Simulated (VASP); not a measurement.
Here is the system:

```
CELL_PARAMETERS angstrom
     -2.75250     2.75250     5.42432
      2.75250    -2.75250     5.42432
      2.75250     2.75250    -5.42432
ATOMIC_POSITIONS crystal
  Cd 0.75000 0.25000 0.50000
  Cd 0.00000 0.00000 0.00000
  Si 0.25000 0.75000 0.50000
  Si 0.50000 0.50000 0.00000
  P  0.13240 0.12500 0.50740
  P  0.61760 0.62500 0.49260
  P  0.37500 0.86760 0.99260
  P  0.87500 0.38240 0.00740
```

These are PBE GGA, VASP's PBE PAW potentials (set 64) (plane waves; VASP) values and carry that method's errors. Settings: 300 eV cut-off, 5×5×5 Γ-centred mesh, Gaussian smearing of 0.14 eV, potentials Cd Si P.

At this cut-off the stress carries a Pulay error, which pulls relaxed volumes low.

Give the stress tensor in GPa (positive for a compressed cell).

```
5.79  0.00  0.00
0.00  5.79  0.00
0.00  0.00  4.76
```
The pressure is its mean diagonal, 5.45 GPa.

The structure was generated: CdSiP2 was put into an ordered model structure, which need not be its known phase. The cell was not relaxed at this level.
